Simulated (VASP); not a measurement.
Computed with PBEsol GGA, VASP's PBE PAW potentials (set 64) (plane waves; VASP). For the first row: Settings: 400 eV cut-off, 7×12×7 Γ-centred mesh, tetrahedra with Blöchl corrections, potentials Mg Al.

```csv
system,energy (eV/atom)
MgAl (space group Pmma),-2.8921
Mg (hcp),-1.7234
Al (fcc),-4.0930
```

The references are the elements' solids at the same level; no temperature or zero-point terms are added.

What is the formation energy per atom of MgAl?

The references average (2×(-1.7234) + 2×(-4.0930))/4 = -2.9082 eV, so the formation energy is -2.8921 − (-2.9082) = 0.016 eV/atom.
